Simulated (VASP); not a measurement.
# CaTlCl3 (Pm-3m) in VASP: further runs

One crystal, CaTlCl3, is run at these levels: BLYP, PBE; tasks: single point.

Everything below comes from runs of VASP 6.6.1. Logs are shortened: lines on timing, memory, paths and dates and some standing lists are left out, and cuts for length are marked.

## Step 1: The structure

It takes space group Pm-3m (No. 221, cubic). The conventional cell has a = 5.396 Å, b = 5.396 Å, c = 5.396 Å, α = 90.00°, β = 90.00°, γ = 90.00°. Tl (site symmetry m-3m) is surrounded by 12 Cl at 3.82 Å. Around Ca (site symmetry m-3m) lie 6 Cl at 2.70 Å. Around Cl (site symmetry 4/mmm) lie 2 Ca at 2.70 Å.

The cell was built by a generator and needn't be a form met in nature.

## Step 2: Single point, BLYP

INCAR reads:

```
PREC     = Accurate       # precision mode
ENCUT    = 520            # plane-wave cutoff, eV
EDIFF    = 1E-6           # SCF threshold, eV
ISMEAR   = 0              # smearing method
SIGMA    = 0.01           # smearing width, eV
LREAL    = False          # projectors in reciprocal space
LASPH    = True           # aspherical terms in the spheres
NELM     = 60             # most SCF steps
ALGO     = Normal         # electronic algorithm
ISIF     = 2              # what is computed and relaxed
LWAVE    = False          # write WAVECAR
LCHARG   = False          # write CHGCAR
GGA      = B5             # functional
ALDAX    = 1.0          
AGGAX    = 1.0          
AGGAC    = 1.0          
ALDAC    = 0.0          
NBANDS   = 30             # bands
```

KPOINTS reads:

```
regular mesh
0
Gamma
  4 4 4
```

POSCAR reads:

```
CaTlCl3
1.0
    5.3959943736      0.0000000000      0.0000000000
    0.0000000000      5.3959943736      0.0000000000
    0.0000000000      0.0000000000      5.3959943736
Tl Ca Cl
1 1 3
Direct
    0.0000000000      0.0000000000      0.0000000000
    0.5000000000      0.5000000000      0.5000000000
    0.5000000000      0.5000000000      0.0000000000
    0.5000000000      0.0000000000      0.5000000000
    0.0000000000      0.5000000000      0.5000000000
```

Potentials or basis: VASP PAW PBE potentials, release 64 (Tl_d, Ca_sv, Cl).

Started as:

```sh
cat potpaw_PBE.64/Tl_d/POTCAR potpaw_PBE.64/Ca_sv/POTCAR potpaw_PBE.64/Cl/POTCAR > POTCAR
mpirun -np 1 vasp_std > vasp.out
```

OUTCAR:

```text
PREC = Accurate
   ENCUT = 520
   EDIFF = 1E-6
   ISMEAR = 0
   LREAL = False
   LASPH = True
   NELM = 60
   ISIF = 2
   GGA = B5

 ion  position               nearest neighbor table
   1  0.000  0.000  0.000-
   2  0.500  0.500  0.500-   3 2.70   4 2.70   5 2.70   3 2.70   4 2.70   5 2.70
   3  0.500  0.500  0.000-   2 2.70   2 2.70
   4  0.500  0.000  0.500-   2 2.70   2 2.70
   5  0.000  0.500  0.500-   2 2.70   2 2.70

  LATTYP: Found a simple cubic cell.
 ALAT       =     5.3959943736

  Lattice vectors:

 A1 = (   5.3959943736,   0.0000000000,   0.0000000000)
 A2 = (   0.0000000000,   5.3959943736,   0.0000000000)
 A3 = (   0.0000000000,   0.0000000000,   5.3959943736)

Analysis of symmetry for initial positions (statically):
=====================================================================
 Subroutine PRICEL returns:
 Original cell was already a primitive cell.

 Routine SETGRP: Setting up the symmetry group for a
 simple cubic supercell.

 Subroutine GETGRP returns: Found 48 space group operations
 (whereof 48 operations were pure point group operations)
 out of a pool of 48 trial point group operations.

The static configuration has the point symmetry O_h .

Analysis of symmetry for dynamics (positions and initial velocities):
=====================================================================
 Subroutine PRICEL returns:
 Original cell was already a primitive cell.

 Routine SETGRP: Setting up the symmetry group for a
 simple cubic supercell.

 Subroutine GETGRP returns: Found 48 space group operations
 (whereof 48 operations were pure point group operations)
 out of a pool of 48 trial point group operations.

The dynamic configuration has the point symmetry O_h .

 Subroutine INISYM returns: Found 48 space group operations
 (whereof 48 operations are pure point group operations),
 and found     1 'primitive' translations

----------------------------------------------------------------------------------------

                                     Primitive cell

  volume of cell :     157.1138

  direct lattice vectors                    reciprocal lattice vectors
     5.395994374  0.000000000  0.000000000     0.185322654  0.000000000  0.000000000
     0.000000000  5.395994374  0.000000000     0.000000000  0.185322654  0.000000000
     0.000000000  0.000000000  5.395994374     0.000000000  0.000000000  0.185322654

  length of vectors
     5.395994374  5.395994374  5.395994374     0.185322654  0.185322654  0.185322654

  position of ions in fractional coordinates (direct lattice)
     0.000000000  0.000000000  0.000000000
     0.500000000  0.500000000  0.500000000
     0.500000000  0.500000000  0.000000000
     0.500000000  0.000000000  0.500000000
     0.000000000  0.500000000  0.500000000

  ion indices of the primitive-cell ions
   primitive index   ion index
                 1           1
                 2           2
                 3           3
                 4           4
                 5           5

----------------------------------------------------------------------------------------

 KPOINTS: regular mesh

Automatic generation of k-mesh.
 Grid dimensions read from file:
 generate k-points for:    4    4    4

 Generating k-lattice:

  Cartesian coordinates                     Fractional coordinates (reciprocal lattice)
     0.046330664  0.000000000  0.000000000     0.250000000  0.000000000  0.000000000
     0.000000000  0.046330664  0.000000000     0.000000000  0.250000000  0.000000000
     0.000000000  0.000000000  0.046330664     0.000000000  0.000000000  0.250000000

  Length of vectors
     0.046330664  0.046330664  0.046330664

  Shift w.r.t. Gamma in fractional coordinates (k-lattice)
     0.000000000  0.000000000  0.000000000

 Subroutine IBZKPT returns following result:
 ===========================================

 Found     10 irreducible k-points:

 Following reciprocal coordinates:
            Coordinates               Weight
  0.000000  0.000000  0.000000      1.000000
  0.250000  0.000000  0.000000      6.000000
  0.500000  0.000000  0.000000      3.000000
  0.250000  0.250000  0.000000     12.000000
  0.500000  0.250000  0.000000     12.000000
  0.500000  0.500000  0.000000      3.000000
  0.250000  0.250000  0.250000      8.000000
  0.500000  0.250000  0.250000     12.000000
  0.500000  0.500000  0.250000      6.000000
  0.500000  0.500000  0.500000      1.000000
   k-points           NKPTS =     10   k-points in BZ     NKDIM =     10   number of bands    NBANDS=     30
   number of dos      NEDOS =    301   number of ions     NIONS =      5
   total plane-waves  NPLWV =  64000
   dimension x,y,z NGX =    40 NGY =   40 NGZ =   40
   dimension x,y,z NGXF=    80 NGYF=   80 NGZF=   80
   ions per type =               1   1   3
   NGX,Y,Z   is equivalent  to a cutoff of  12.32, 12.32, 12.32 a.u.
   NGXF,Y,Z  is equivalent  to a cutoff of  24.65, 24.65, 24.65 a.u.
 SYSTEM =  unknown system
   PREC   = accura    normal or accurate (medium, high low for compatibility)
   ISTART =      0    job   : 0-new  1-cont  2-samecut
   ICHARG =      2    charge: 1-file 2-atom 10-const
   ISPIN  =      1    spin polarized calculation?
   LNONCOLLINEAR =      F non collinear calculations
   LSORBIT =      F    spin-orbit coupling
   LASPH  =      T    aspherical Exc in radial PAW
   ENCUT  =  520.0 eV  38.22 Ry    6.18 a.u.  10.03 10.03 10.03*2*pi/ulx,y,z
   NELM   =     60;   NELMIN=  2; NELMDL= -5     # of ELM steps
   EDIFF  = 0.1E-05   stopping-criterion for ELM
   LREAL  =      F    real-space projection
   EDIFFG = 0.1E-04   stopping-criterion for IOM
   NSW    =      0    number of steps for IOM
   IBRION =     -1    ionic relax: 0-MD 1-quasi-New 2-CG
   NFREE  =      0    steps in history (QN), initial steepest desc. (CG)
   ISIF   =      2    stress and relaxation
   ISYM   =      2    0-nonsym 1-usesym 2-fastsym
   POTIM  = 0.5000    time-step for ionic-motion
   TEBEG  =    0.0;   TEEND  =   0.0 temperature during run
   PSTRESS=    0.0 pullay stress
   NELECT =      44.0000    total number of electrons
   NUPDOWN=      -1.0000    fix difference up-down
   EMIN   =  10.00;   EMAX   =-10.00  energy-range for DOS
   EFERMI =   0.00;   METHOD = LEGACY
   ISMEAR =     0;   SIGMA  =   0.01  broadening in eV -4-tet -1-fermi 0-gaus
   EFERMI_NEDOS =   21; number of points for ismear=-14 and -15
   IALGO  =     38    algorithm
   IMIX   =      4    mixing-type and parameters
     AMIX     =   0.40;   BMIX     =  1.00
     AMIX_MAG =   1.60;   BMIX_MAG =  1.00
  volume/ion in A,a.u.               =      31.42       212.05
  Fermi-wavevector in a.u.,A,eV,Ry     =   1.071078  2.024043 15.608699  1.147207
  Thomas-Fermi vector in A             =   2.206807
   LORBIT       =      0    0 simple, 1 ext, 2 COOP (PROOUT), +10 PAW based schemes
   GGA     = B5    functional components
   LHFCALC =     F    Hartree Fock is set to
   AEXX    =    0.0000 exact exchange contribution
   IVDW    =     0    specifies the selected vdW correction
   LEPSILON=     F    determine dielectric tensor
   LRPA    =     F    only Hartree local field effects (RPA)
 non-spin polarized calculation
 Gauss-broadening in eV      SIGMA  =   0.01
  energy-cutoff  :      520.00
  volume of cell :      157.11
 maximum number of plane-waves:      4260
   NGX = 21   NGY = 21   NGZ = 21

 number of electron      44.0000011 magnetization

 Free energy of the ion-electron system (eV)
  ---------------------------------------------------
  ext. energy  EPLUGINS =         0.00000000
  ---------------------------------------------------
  free energy    TOTEN  =       -17.57475737 eV

  energy without entropy =      -17.57475737  energy(sigma->0) =      -17.57475737

 E-fermi :   0.1770     XC(G=0):  -7.6340

 val. band max:        0.1110598467   @ k =   0.5000   0.5000   0.0000
 cond. band min:       4.0261888761   @ k =   0.5000   0.0000   0.0000
 fundamental gap:      3.9151290294
 Fermi energy:         0.1769570714

 k-point     1 :       0.0000    0.0000    0.0000
  band No.  band energies     occupation
      1     -37.9697      2.00000
      2     -19.1225      2.00000
      3     -19.1225      2.00000
      4     -19.1225      2.00000
      5     -12.7348      2.00000
      6     -12.3785      2.00000
[... 22 lines left out ...]
     29       7.0525      0.00000
     30       7.0525      0.00000

 k-point     2 :       0.2500    0.0000    0.0000
  band No.  band energies     occupation
      1     -37.9696      2.00000
      2     -19.1401      2.00000
      3     -19.1223      2.00000
      4     -19.1223      2.00000
      5     -12.6711      2.00000
      6     -12.3759      2.00000
[... 22 lines left out ...]
     29       7.0637      0.00000
     30       7.3249      0.00000

 k-point     3 :       0.5000    0.0000    0.0000
  band No.  band energies     occupation
      1     -37.9694      2.00000
      2     -19.1575      2.00000
      3     -19.1221      2.00000
      4     -19.1221      2.00000
      5     -12.6114      2.00000
      6     -12.3732      2.00000
[... 22 lines left out ...]
     29       7.0720      0.00000
     30       7.4267      0.00000

 k-point     4 :       0.2500    0.2500    0.0000
  band No.  band energies     occupation
      1     -37.9695      2.00000
      2     -19.1399      2.00000
      3     -19.1398      2.00000
      4     -19.1221      2.00000
      5     -12.6062      2.00000
      6     -12.3650      2.00000
[... 22 lines left out ...]
     29       7.1815      0.00000
     30       7.9751      0.00000

 k-point     5 :       0.5000    0.2500    0.0000
  band No.  band energies     occupation
      1     -37.9693      2.00000
      2     -19.1573      2.00000
      3     -19.1397      2.00000
      4     -19.1219      2.00000
      5     -12.5472      2.00000
      6     -12.3589      2.00000
[... 22 lines left out ...]
     29       7.1872      0.00000
     30       8.2498      0.00000

 k-point     6 :       0.5000    0.5000    0.0000
  band No.  band energies     occupation
      1     -37.9692      2.00000
      2     -19.1570      2.00000
      3     -19.1570      2.00000
      4     -19.1217      2.00000
      5     -12.4939      2.00000
      6     -12.3323      2.00000
[... 22 lines left out ...]
     29       7.5213      0.00000
     30       9.4027      0.00000

 k-point     7 :       0.2500    0.2500    0.2500
  band No.  band energies     occupation
      1     -37.9693      2.00000
      2     -19.1398      2.00000
      3     -19.1396      2.00000
      4     -19.1396      2.00000
      5     -12.5365      2.00000
      6     -12.3538      2.00000
[... 22 lines left out ...]
     29       7.9609      0.00000
     30       7.9609      0.00000

 k-point     8 :       0.5000    0.2500    0.2500
  band No.  band energies     occupation
      1     -37.9692      2.00000
      2     -19.1570      2.00000
      3     -19.1395      2.00000
      4     -19.1394      2.00000
      5     -12.4740      2.00000
      6     -12.3521      2.00000
[... 22 lines left out ...]
     29       7.8933      0.00000
     30       8.3847      0.00000

 k-point     9 :       0.5000    0.5000    0.2500
  band No.  band energies     occupation
      1     -37.9691      2.00000
      2     -19.1568      2.00000
      3     -19.1568      2.00000
      4     -19.1393      2.00000
      5     -12.4131      2.00000
      6     -12.3315      2.00000
[... 22 lines left out ...]
     29       7.9228      0.00000
     30       9.2269      0.00000

 k-point    10 :       0.5000    0.5000    0.5000
  band No.  band energies     occupation
      1     -37.9690      2.00000
      2     -19.1566      2.00000
      3     -19.1566      2.00000
      4     -19.1566      2.00000
      5     -12.3307      2.00000
      6     -12.3307      2.00000
[... 22 lines left out ...]
     29       8.3312      0.00000
     30       8.3312      0.00000

------------------------ aborting loop because EDIFF is reached ----------------------------------------

  FORCE on cell =-STRESS in cart. coord.  units (eV):
  Direction    XX          YY          ZZ          XY          YZ          ZX
  --------------------------------------------------------------------------------------
  -------------------------------------------------------------------------------------
  Total        1.1594382      1.1594382      1.1594382     -0.0000000     -0.0000000      0.0000000
  in kB       11.8234362     11.8234362     11.8234362     -0.0000000     -0.0000000      0.0000000
  external PRESSURE =      11.8234362 kB  Pullay stress =       0.0000000 kB

 VOLUME and BASIS-vectors are now :
 -----------------------------------------------------------------------------
  energy-cutoff  :      520.00
  volume of cell :      157.11
      direct lattice vectors                 reciprocal lattice vectors
     5.395994374  0.000000000  0.000000000     0.185322654  0.000000000  0.000000000
     0.000000000  5.395994374  0.000000000     0.000000000  0.185322654  0.000000000
     0.000000000  0.000000000  5.395994374     0.000000000  0.000000000  0.185322654

 POSITION                                       TOTAL-FORCE (eV/Angst)
 -----------------------------------------------------------------------------------
      0.00000      0.00000      0.00000         0.000000      0.000000      0.000000
      2.69800      2.69800      2.69800         0.000000      0.000000      0.000000
      2.69800      2.69800      0.00000         0.000000      0.000000      0.000000
      2.69800      0.00000      2.69800         0.000000      0.000000      0.000000
      0.00000      2.69800      2.69800         0.000000      0.000000      0.000000
 -----------------------------------------------------------------------------------
    total drift:                                0.000000      0.000000     -0.000000

  FREE ENERGIE OF THE ION-ELECTRON SYSTEM (eV)
  ---------------------------------------------------
  free  energy   TOTEN  =       -17.5747573711 eV

  energy  without entropy=      -17.5747573711  energy(sigma->0) =      -17.57475737
```

It took 86 s on 1 thread of Intel Xeon Platinum 8488C (Sapphire Rapids), shared host; peak memory 0.26 GiB.

What came out:

```
Free energy            : -17.5748 eV
Pressure               : 1.2 GPa
Band gap on the k mesh : 3.92 eV, indirect (least direct gap 4.27 eV)
```

Levels at points of the mesh, in eV from the valence-band top:
```csv
k point,band 19,band 20,band 21,band 22,band 23,band 24,band 25,band 26
"(0.00, 0.00, 0.00)",-0.51,-0.34,-0.34,-0.34,5.69,5.69,5.69,5.72
"(0.50, 0.00, 0.00)",-0.60,-0.39,-0.35,-0.35,3.92,5.14,5.14,5.79
"(0.50, 0.50, 0.00)",-0.94,-0.80,-0.80,0.00,4.71,4.74,4.74,6.73
"(0.50, 0.50, 0.50)",-1.37,0.00,0.00,0.00,5.44,5.44,5.44,7.44
```

Caveat: the PAW data sets were made with another functional, which shifts forces and pressure a little; spin-orbit coupling is left out, which as a rule narrows the gap of such compounds by several tenths of an eV. A k mesh can miss the band edges.

(Continued in part 2 of 2.)
